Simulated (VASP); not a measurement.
# MoHSeS in VASP: further runs

The runs below take MoHSeS through single point, with PBE+D3(BJ).

Program: VASP 6.6.1. These are calculated values, not measurements. Logs are shortened: lines on timing, memory, paths and dates and some standing lists are left out, and cuts for length are marked.

## (1) The cell of the first run

The cell holds a slab with vacuum, 4 atoms: a = 3.174 Å, b = 3.174 Å, c = 18.859 Å, α = 90.00°, β = 90.00°, γ = 120.00°.

The cell was built by a generator and needn't be a form met in nature.

## (2) Single point, PBE+D3(BJ), collinear spin, typed start (H over (2/6, 1/6) of the surface cell, its height relaxed)

The input, INCAR:

```
SYSTEM = MoHSeS
ALGO = Fast
DIPOL = 0.5 0.5 0.339
EDIFF = 1E-6
ENCUT = 520
GGA = PE
IDIPOL = 3
ISIF = 2
ISMEAR = 0
ISPIN = 2
IVDW = 12
LASPH = .TRUE.
LCHARG = .TRUE.
LDIPOL = .TRUE.
LELF = .TRUE.
LMAXMIX = 4
LORBIT = 11
LREAL = .FALSE.
LVACPOTAV = .TRUE.
LVHAR = .TRUE.
LWAVE = .FALSE.
MAGMOM = 0 0 0 1
NBANDS = 26
NELM = 150
PREC = Accurate
SIGMA = 0.1
```

The input, KPOINTS:

```
k-points
0
G
  9 9 1
  0 0 0
```

The input, POSCAR:

```
MoHSeS
1.0
    3.1742275654      0.0000000000      0.0000000000
   -1.5871137827      2.7489617091      0.0000000000
    0.0000000000      0.0000000000     18.8593381646
Mo S Se H
1 1 1 1
Direct
    0.0000000000      0.0000000000      0.3074725839
    0.3333333333      0.6666666667      0.3902225041
    0.6666666667      0.3333333334      0.2120965203
    0.6666666667      0.8333333334      0.4465331106
```

Potentials or basis: VASP PAW PBE potentials, release 64 (Mo_sv, S, Se, H).

Run with:

```bash
$ cat potpaw_PBE.64/Mo_sv/POTCAR potpaw_PBE.64/S/POTCAR potpaw_PBE.64/Se/POTCAR potpaw_PBE.64/H/POTCAR > POTCAR
$ mpirun -np 1 vasp_std > vasp.out
```

OUTCAR:

```text
SYSTEM = MoHSeS
   EDIFF = 1E-6
   ENCUT = 520
   GGA = PE
   ISIF = 2
   ISMEAR = 0
   ISPIN = 2
   IVDW = 12
   LASPH = .TRUE.
   LORBIT = 11
   LREAL = .FALSE.
   NELM = 150
   PREC = Accurate
 IVDW          = 12

 ion  position               nearest neighbor table
   1  0.000  0.000  0.307-   2 2.41   2 2.41   2 2.41   3 2.57   3 2.57   3 2.57
   2  0.333  0.667  0.390-   4 1.40   1 2.41   1 2.41   1 2.41
   3  0.667  0.333  0.212-   1 2.57   1 2.57   1 2.57
   4  0.667  0.833  0.447-   2 1.40

  LATTYP: Found a hexagonal cell.
 ALAT       =     3.1742275654
 C/A-ratio  =     5.9413944892

  Lattice vectors:

 A1 = (   3.1742275654,   0.0000000000,   0.0000000000)
 A2 = (  -1.5871137827,   2.7489617091,   0.0000000000)
 A3 = (   0.0000000000,   0.0000000000,  18.8593381646)

Analysis of symmetry for initial positions (statically):
=====================================================================
 Subroutine PRICEL returns:
 Original cell was already a primitive cell.

 Routine SETGRP: Setting up the symmetry group for a
 hexagonal supercell.

 Subroutine GETGRP returns: Found  2 space group operations
 (whereof  2 operations were pure point group operations)
 out of a pool of 24 trial point group operations.

The static configuration has the point symmetry C_1h.

Analysis of symmetry for dynamics (positions and initial velocities):
=====================================================================
 Subroutine PRICEL returns:
 Original cell was already a primitive cell.

 Routine SETGRP: Setting up the symmetry group for a
 hexagonal supercell.

 Subroutine GETGRP returns: Found  2 space group operations
 (whereof  2 operations were pure point group operations)
 out of a pool of 24 trial point group operations.

The dynamic configuration has the point symmetry C_1h.

Analysis of structural, dynamic, and magnetic symmetry:
=====================================================================
 Subroutine PRICEL returns:
 Original cell was already a primitive cell.

 Routine SETGRP: Setting up the symmetry group for a
 hexagonal supercell.

 Subroutine GETGRP returns: Found  2 space group operations
 (whereof  2 operations were pure point group operations)
 out of a pool of 24 trial point group operations.

The overall configuration has the point symmetry C_1h.

 Subroutine INISYM returns: Found  2 space group operations
 (whereof  2 operations are pure point group operations),
 and found     1 'primitive' translations

[... 130 lines left out ...]
 Gauss-broadening in eV      SIGMA  =   0.10
  energy-cutoff  :      520.00
  volume of cell :      164.56
 maximum number of plane-waves:      4470
   NGX = 11   NGY = 11   NGZ = 71

 dipolmoment           0.000000      0.000000      0.000003 electrons x Angstroem

 number of electron      26.9999999 magnetization       0.0000756

 dipolmoment           0.000000      0.000000     -0.063336 electrons x Angstroem

 Free energy of the ion-electron system (eV)
  ---------------------------------------------------
  ext. energy  EPLUGINS =         0.00000000
  ---------------------------------------------------
  free energy    TOTEN  =       -22.25470768 eV

  energy without entropy =      -22.24333403  energy(sigma->0) =      -22.24902086

 E-fermi :   0.1721     XC(G=0):  -4.4724

 val. band max:        0.1247678410   @ k =  -0.4444   0.3333   0.0000
 cond. band min:       0.2107318482   @ k =   0.0000   0.3333   0.0000
 fundamental gap:      0.0859640072
 Fermi energy:         0.1720818628

 spin component 1

 k-point     1 :       0.0000    0.0000    0.0000
  band No.  band energies     occupation
      1     -61.3351      1.00000
      2     -35.5431      1.00000
      3     -35.2820      1.00000
      4     -35.2594      1.00000
      5     -15.8829      1.00000
      6     -14.4158      1.00000
[... 661 lines left out ...]
     24       9.0208      0.00000
     25       9.2976      0.00000

 [... further k-points ...]

 spin component 2

 k-point     1 :       0.0000    0.0000    0.0000
  band No.  band energies     occupation
      1     -61.3351      1.00000
      2     -35.5431      1.00000
      3     -35.2820      1.00000
      4     -35.2594      1.00000
      5     -15.8829      1.00000
      6     -14.4159      1.00000
[... 661 lines left out ...]
     24       9.0231      0.00000
     25       9.2931      0.00000

 [... further k-points ...]

 [bands above 25 left out]

------------------------ aborting loop because EDIFF is reached ----------------------------------------

 Edisp (eV)   -1.11523

 E8    (eV) :    -0.4830

  FORCE on cell =-STRESS in cart. coord.  units (eV):
  Direction    XX          YY          ZZ          XY          YZ          ZX
  --------------------------------------------------------------------------------------
  -------------------------------------------------------------------------------------
  Total       1.28209     2.10833     0.95214    -0.71554    -0.62950    -1.09033
  in kB      12.48235    20.52651     9.26994    -6.96645    -6.12880   -10.61541
  external pressure =       14.09 kB  Pullay stress =        0.00 kB

 VOLUME and BASIS-vectors are now :
 -----------------------------------------------------------------------------
  energy-cutoff  :      520.00
  volume of cell :      164.56
      direct lattice vectors                 reciprocal lattice vectors
     3.174227565  0.000000000  0.000000000     0.315037274  0.181886855  0.000000000
    -1.587113783  2.748961709  0.000000000     0.000000000  0.363773710  0.000000000
     0.000000000  0.000000000 18.859338165     0.000000000  0.000000000  0.053024130

 POSITION                                       TOTAL-FORCE (eV/Angst)
 -----------------------------------------------------------------------------------
      0.00000      0.00000      5.79873         0.116228      0.067104     -1.431951
     -0.00000      1.83264      7.35934         0.160067      0.092414      1.122397
      1.58711      0.91632      4.00000         0.139541      0.080564      0.356462
      0.79356      2.29080      8.42132        -0.415836     -0.240083     -0.046908
 -----------------------------------------------------------------------------------
    total drift:                                0.000001      0.000000     -0.000509

  FREE ENERGIE OF THE ION-ELECTRON SYSTEM (eV)
  ---------------------------------------------------
  free  energy   TOTEN  =       -23.3699349307 eV

  energy  without entropy=      -23.3585612838  energy(sigma->0) =      -23.36424811

 vacuum level on the upper side and lower side of the slab         3.511         4.823

 total charge

# of ion       s       p       d       tot
------------------------------------------
    1        2.264   6.178   4.009  12.452
    2        1.329   2.436   0.000   3.765
    3        1.486   2.296   0.062   3.844
    4        0.524   0.033   0.000   0.557
--------------------------------------------------
tot          5.603  10.943   4.071  20.617

 magnetization (x)

# of ion       s       p       d       tot
------------------------------------------
    1        0.000   0.000   0.000   0.000
    2        0.000   0.000   0.000   0.000
    3        0.000  -0.000  -0.000  -0.000
    4        0.000  -0.000   0.000   0.000
--------------------------------------------------
tot          0.000   0.000   0.000   0.000
```

OSZICAR:

```text
N       E                     dE             d eps       ncg     rms          rms(c)
DAV:   1     0.153900052973E+03    0.15390E+03   -0.13778E+04  3200   0.842E+02
DAV:   2    -0.120088222490E+02   -0.16591E+03   -0.15906E+03  3318   0.204E+02
DAV:   3    -0.220734039456E+02   -0.10065E+02   -0.99119E+01  3270   0.437E+01
DAV:   4    -0.222544828607E+02   -0.18108E+00   -0.18080E+00  3320   0.628E+00
[... 18 lines left out ...]
RMM:  23    -0.222546816362E+02   -0.64148E-04   -0.10299E-05  3163   0.865E-03    0.301E-03
RMM:  24    -0.222546994560E+02   -0.17820E-04   -0.42112E-06  3036   0.615E-03    0.171E-03
RMM:  25    -0.222547032723E+02   -0.38163E-05   -0.18318E-06  2757   0.361E-03    0.107E-03
RMM:  26    -0.222547067269E+02   -0.34546E-05   -0.10457E-06  2684   0.306E-03    0.998E-04
RMM:  27    -0.222547076812E+02   -0.95431E-06   -0.37643E-07  2606   0.192E-03
   1 F= -.23369935E+02 E0= -.23364248E+02  d E =-.113736E-01  mag=    -0.0000
```

Wall time 4.7 min (1 thread of Intel Xeon Platinum 8559C (Emerald Rapids), shared host); peak memory 0.46 GiB.

Results:

```yaml
Free_energy: -23.3699 eV
Largest_force: 1.438 eV/Å
Band_gap_on_the_k_mesh: none (metal or under the smearing width)
Net_moment: 0.00 μB per cell
Valence_electrons_inside_the_program's_atomic_spheres: Mo 12.45; S 3.77; Se 3.84; H 0.56
Dispersion_energy_per_atom: -0.279 eV
Work_function_of_the_upper_face: 3.34 eV
Work_function_of_the_lower_face: 4.65 eV
```

Forces on the atoms (eV/Å):
```
Mo   0.116  0.067 -1.432
S    0.160  0.092  1.122
Se   0.140  0.081  0.356
H   -0.416 -0.240 -0.047
```

## (3) Single point, PBE+D3(BJ), collinear spin, typed start (H over (0/6, 0/6) of the surface cell, its height relaxed)

The input, INCAR:

```
SYSTEM = MoHSeS
  PREC = Accurate
  ENCUT = 520
  EDIFF = 1E-6
  ISMEAR = 0
  SIGMA = 0.1
  LREAL = .False.
  LASPH = .True.
  NELM = 150
  ALGO = Fast
  ISIF = 2
  LWAVE = .False.
  LCHARG = .False.
  ISPIN = 2
  MAGMOM = 0 0 0 1
  LORBIT = 11
  LMAXMIX = 4
  LDIPOL = .True.
  IDIPOL = 3
  DIPOL = 0.5 0.5 0.343
  GGA = PE
  IVDW = 12
  NBANDS = 26
```

The input, KPOINTS:

```
Automatic mesh
0
Gamma
  9 9 1
  0 0 0
```

POSCAR, as its differences from that of step 2:

```diff
@@ -10,3 +10,3 @@
     0.3333333333      0.6666666667      0.3902225041
-    0.6666666667      0.3333333334      0.2120965203
-    0.6666666667      0.8333333334      0.4465331106
+    0.6666666667      0.3333333333      0.2120965203
+    0.3333333333      0.6666666667      0.4640156011
```

Potentials or basis: VASP PAW PBE potentials, release 64 (Mo_sv, S, Se, H).

Run with:

```bash
$ cat potpaw_PBE.64/Mo_sv/POTCAR potpaw_PBE.64/S/POTCAR potpaw_PBE.64/Se/POTCAR potpaw_PBE.64/H/POTCAR > POTCAR
$ mpirun -np 1 vasp_std > vasp.out
```

Run time: 2.2 min. Hardware: 1 thread of Intel Xeon 6975P-C (Granite Rapids), shared host; peak memory 0.39 GiB.

It converged, with:

* Free energy: -23.5044 eV
* Largest force: 0.168 eV/Å
* Band gap on the k mesh: none (metal or under the smearing width)
* Net moment: 0.00 μB per cell
* Valence electrons inside the program's atomic spheres: Mo 12.44; S 3.76; Se 3.85; H 0.57
* Dispersion energy per atom: -0.276 eV

Forces in eV/Å, atoms in the order of the input:
```
Mo   0.000  0.000  0.128
S    0.000  0.000 -0.168
Se   0.000  0.000  0.084
H    0.000  0.000 -0.043
```

Levels at points of the mesh, in eV from the Fermi level:
Spin up:
| k point | band 10 | band 11 | band 12 | band 13 | band 14 | band 15 | band 16 | band 17 |
| --- | --- | --- | --- | --- | --- | --- | --- | --- |
| (0.00, 0.00, 0.00) | -3.82 | -2.43 | -0.95 | -0.95 | 0.01 | 0.01 | 1.12 | 2.98 |
Spin down:
```tsv
k point	band 9	band 10	band 11	band 12	band 13	band 14	band 15	band 16	band 17	band 18
(0.00, 0.00, 0.00)	-3.82	-3.82	-2.43	-0.95	-0.95	0.01	0.01	1.12	2.98	2.98
```
